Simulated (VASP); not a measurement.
# NaInTe (P-6m2) in VASP: reference runs

Reference runs on NaInTe: the cell as given.

All numbers are computed with VASP 6.6.1; they aren't measurements. Logs are shortened: lines on timing, memory, paths and dates and some standing lists are left out, and cuts for length are marked.

**1. Starting point**

The structure is hexagonal, space group P-6m2 (No. 187). The conventional cell has a = 4.753 Å, b = 4.753 Å, c = 4.962 Å, α = 90.00°, β = 90.00°, γ = 120.00°. Around Na (site symmetry -6m2) lie 3 In at 2.74 Å. Around In (site symmetry -6m2) lie 3 Na at 2.74 Å. Around Te (site symmetry -6m2) lie 6 Na at 3.70 Å and 6 In at 3.70 Å.

The cell was built by a generator and needn't be a form met in nature.

**2. Single point, PBE**

INCAR

```
SYSTEM = NaInTe
PREC = Accurate
ENCUT = 520
EDIFF = 1E-7
ISMEAR = -1
SIGMA = 0.05
LREAL = .FALSE.
LASPH = .TRUE.
NELM = 60
ALGO = Normal
ISIF = 2
LWAVE = .FALSE.
LCHARG = .TRUE.
GGA = PE
LELF = .TRUE.
LVHAR = .TRUE.
NBANDS = 20
```

KPOINTS

```
regular mesh
0
G
  7 7 6
  0 0 0
```

POSCAR

```
NaInTe
1.0
    4.7534750500      0.0000000000      0.0000000000
   -2.3767375200      4.1166301500      0.0000000000
    0.0000000000      0.0000000000      4.9623166800
Na In Te
1 1 1
Direct
    0.0000000000      0.0000000000      0.5000000000
    0.6666666700      0.3333333300      0.5000000000
    0.3333333300      0.6666666700      0.0000000000
```

Potentials or basis: VASP PAW PBE potentials, release 64 (Na_pv, In_d, Te).

Command:

```
$ cat potpaw_PBE.64/Na_pv/POTCAR potpaw_PBE.64/In_d/POTCAR potpaw_PBE.64/Te/POTCAR > POTCAR
$ mpirun -np 1 vasp_std > vasp.out
```

OUTCAR:

```text
SYSTEM = NaInTe
   PREC = Accurate
   ENCUT = 520
   EDIFF = 1E-7
   ISMEAR = -1
   LREAL = .FALSE.
   LASPH = .TRUE.
   NELM = 60
   ISIF = 2
   GGA = PE

 ion  position               nearest neighbor table
   1  0.000  0.000  0.500-   2 2.74   2 2.74   2 2.74
   2  0.667  0.333  0.500-   1 2.74   1 2.74   1 2.74   3 3.70   3 3.70   3 3.70   3 3.70   3 3.70
                             3 3.70
   3  0.333  0.667  0.000-   2 3.70   2 3.70   2 3.70   2 3.70   2 3.70   2 3.70

  LATTYP: Found a hexagonal cell.
 ALAT       =     4.7534750500
 C/A-ratio  =     1.0439345169

  Lattice vectors:

 A1 = (   4.7534750500,   0.0000000000,   0.0000000000)
 A2 = (  -2.3767375200,   4.1166301500,   0.0000000000)
 A3 = (   0.0000000000,   0.0000000000,   4.9623166800)

Analysis of symmetry for initial positions (statically):
=====================================================================
 Subroutine PRICEL returns:
 Original cell was already a primitive cell.

 Routine SETGRP: Setting up the symmetry group for a
 hexagonal supercell.

 Subroutine GETGRP returns: Found 12 space group operations
 (whereof 12 operations were pure point group operations)
 out of a pool of 24 trial point group operations.

The static configuration has the point symmetry D_3h.

Analysis of symmetry for dynamics (positions and initial velocities):
=====================================================================
 Subroutine PRICEL returns:
 Original cell was already a primitive cell.

 Routine SETGRP: Setting up the symmetry group for a
 hexagonal supercell.

 Subroutine GETGRP returns: Found 12 space group operations
 (whereof 12 operations were pure point group operations)
 out of a pool of 24 trial point group operations.

The dynamic configuration has the point symmetry D_3h.

 Subroutine INISYM returns: Found 12 space group operations
 (whereof 12 operations are pure point group operations),
 and found     1 'primitive' translations

----------------------------------------------------------------------------------------

                                     Primitive cell

  volume of cell :      97.1041

  direct lattice vectors                    reciprocal lattice vectors
[... 84 lines left out ...]
   LNONCOLLINEAR =      F non collinear calculations
   LSORBIT =      F    spin-orbit coupling
   LASPH  =      T    aspherical Exc in radial PAW
   ENCUT  =  520.0 eV  38.22 Ry    6.18 a.u.   8.84  8.84  9.23*2*pi/ulx,y,z
   NELM   =     60;   NELMIN=  2; NELMDL= -5     # of ELM steps
   EDIFF  = 0.1E-06   stopping-criterion for ELM
   LREAL  =      F    real-space projection
   EDIFFG = 0.1E-05   stopping-criterion for IOM
   NSW    =      0    number of steps for IOM
   IBRION =     -1    ionic relax: 0-MD 1-quasi-New 2-CG
   NFREE  =      0    steps in history (QN), initial steepest desc. (CG)
   ISIF   =      2    stress and relaxation
   ISYM   =      2    0-nonsym 1-usesym 2-fastsym
   POTIM  = 0.5000    time-step for ionic-motion
   TEBEG  =    0.0;   TEEND  =   0.0 temperature during run
   PSTRESS=    0.0 pullay stress
   NELECT =      26.0000    total number of electrons
   NUPDOWN=      -1.0000    fix difference up-down
   EMIN   =  10.00;   EMAX   =-10.00  energy-range for DOS
   EFERMI =   0.00;   METHOD = LEGACY
   ISMEAR =    -1;   SIGMA  =   0.05  broadening in eV -4-tet -1-fermi 0-gaus
   EFERMI_NEDOS =   21; number of points for ismear=-14 and -15
   IALGO  =     38    algorithm
   IMIX   =      4    mixing-type and parameters
     AMIX     =   0.40;   BMIX     =  1.00
     AMIX_MAG =   1.60;   BMIX_MAG =  1.00
  volume/ion in A,a.u.               =      32.37       218.43
  Fermi-wavevector in a.u.,A,eV,Ry     =   1.055164  1.993971 15.148342  1.113372
  Thomas-Fermi vector in A             =   2.190352
   LORBIT       =      0    0 simple, 1 ext, 2 COOP (PROOUT), +10 PAW based schemes
   GGA     = PE    functional components
   LHFCALC =     F    Hartree Fock is set to
   AEXX    =    0.0000 exact exchange contribution
   IVDW    =     0    specifies the selected vdW correction
   LEPSILON=     F    determine dielectric tensor
   LRPA    =     F    only Hartree local field effects (RPA)
 non-spin polarized calculation
  energy-cutoff  :      520.00
  volume of cell :       97.10
 maximum number of plane-waves:      2646
 NGX is ok and might be reduce to    36
   NGX = 17   NGY = 17   NGZ = 19

 number of electron      26.0000000 magnetization

 Free energy of the ion-electron system (eV)
  ---------------------------------------------------
  ext. energy  EPLUGINS =         0.00000000
  ---------------------------------------------------
  free energy    TOTEN  =        -7.10543335 eV

  energy without entropy =       -7.10136133  energy(sigma->0) =       -7.10339734

 E-fermi :   3.4278     XC(G=0):  -8.4328

 val. band max:        3.3941645945   @ k =   0.1429   0.0000   0.3333
 cond. band min:       3.8342325169   @ k =   0.4286   0.1429   0.5000
 fundamental gap:      0.4400679224
 Fermi energy:         3.4277576138

 k-point     1 :       0.0000    0.0000    0.0000
  band No.  band energies     occupation
      1     -21.3436      2.00000
      2     -21.3436      2.00000
      3     -21.2367      2.00000
      4     -11.3124      2.00000
      5     -11.3124      2.00000
      6     -11.1969      2.00000
[... 541 lines left out ...]
     19      11.1886      0.00000
     20      11.7488      0.00000

 [... further k-points ...]

------------------------ aborting loop because EDIFF is reached ----------------------------------------

  FORCE on cell =-STRESS in cart. coord.  units (eV):
  Direction    XX          YY          ZZ          XY          YZ          ZX
  --------------------------------------------------------------------------------------
  -------------------------------------------------------------------------------------
  Total        2.5494244      2.5494244     -4.9632865      0.0000000      0.0000000      0.0000000
  in kB       42.0644463     42.0644463    -81.8921703      0.0000001      0.0000000      0.0000000
  external PRESSURE =       0.7455741 kB  Pullay stress =       0.0000000 kB

 VOLUME and BASIS-vectors are now :
 -----------------------------------------------------------------------------
  energy-cutoff  :      520.00
  volume of cell :       97.10
      direct lattice vectors                 reciprocal lattice vectors
     4.753475050  0.000000000  0.000000000     0.210372410  0.121458567  0.000000000
    -2.376737520  4.116630150  0.000000000     0.000000000  0.242917135  0.000000000
     0.000000000  0.000000000  4.962316680     0.000000000  0.000000000  0.201518779

 POSITION                                       TOTAL-FORCE (eV/Angst)
 -----------------------------------------------------------------------------------
      0.00000      0.00000      2.48116         0.000000     -0.000000      0.000000
      2.37674      1.37221      2.48116        -0.000000      0.000000      0.000000
     -0.00000      2.74442      0.00000         0.000000      0.000000      0.000000
 -----------------------------------------------------------------------------------
    total drift:                               -0.000005      0.000003      0.000000

  FREE ENERGIE OF THE ION-ELECTRON SYSTEM (eV)
  ---------------------------------------------------
  free  energy   TOTEN  =        -7.1054333456 eV

  energy  without entropy=       -7.1013613311  energy(sigma->0) =       -7.10339734
```

OSZICAR:

```text
N       E                     dE             d eps       ncg     rms          rms(c)
DAV:   1     0.200464563929E+03    0.20046E+03   -0.12511E+04  1280   0.135E+03
DAV:   2     0.938348324451E+01   -0.19108E+03   -0.18654E+03  1292   0.341E+02
DAV:   3    -0.678462742517E+01   -0.16168E+02   -0.15926E+02  1580   0.107E+02
DAV:   4    -0.732123444471E+01   -0.53661E+00   -0.53616E+00  1508   0.206E+01
DAV:   5    -0.734746151768E+01   -0.26227E-01   -0.26226E-01  1836   0.438E+00    0.266E+00
DAV:   6    -0.711728712710E+01    0.23017E+00   -0.81549E-01  1492   0.424E+00    0.157E+00
DAV:   7    -0.710797841248E+01    0.93087E-02   -0.90843E-02  1668   0.119E+00    0.745E-01
DAV:   8    -0.710561654451E+01    0.23619E-02   -0.10542E-02  1452   0.699E-01    0.190E-01
DAV:   9    -0.710539481594E+01    0.22173E-03   -0.33973E-03  1516   0.303E-01    0.111E-01
DAV:  10    -0.710541844996E+01   -0.23634E-04   -0.36834E-04  1752   0.859E-02    0.749E-02
DAV:  11    -0.710543346851E+01   -0.15019E-04   -0.86345E-05  1412   0.540E-02    0.140E-02
DAV:  12    -0.710543383280E+01   -0.36429E-06   -0.76516E-06  1720   0.181E-02    0.821E-03
DAV:  13    -0.710543350076E+01    0.33204E-06   -0.40452E-07  1188   0.491E-03    0.219E-03
DAV:  14    -0.710543336909E+01    0.13167E-06   -0.80280E-08   908   0.242E-03    0.496E-04
DAV:  15    -0.710543334558E+01    0.23511E-07   -0.16330E-08   752   0.127E-03
   1 F= -.71054333E+01 E0= -.71033973E+01  d E =-.407201E-02
```

stdout:

```text
POSCAR found type information on POSCAR NaInTe
 POSCAR found :  3 types and       3 ions
 scaLAPACK will be used
 LDA part: xc-table for (Slater+PW92), standard interpolation
 POSCAR, INCAR and KPOINTS ok, starting setup
 FFT: planning ... GRIDC
 FFT: planning ... GRID_SOFT
 FFT: planning ... GRID
 WAVECAR not read
 entering main loop
```

Wall time 33 s (1 thread of Intel Xeon Platinum 8559C (Emerald Rapids), shared host); peak memory 0.24 GiB.

What came out:

| Item | Value |
| --- | --- |
| Free energy | -7.1054 eV |
| Pressure | 0.1 GPa |
| Band gap on the k mesh | none (metal or under the smearing width) |
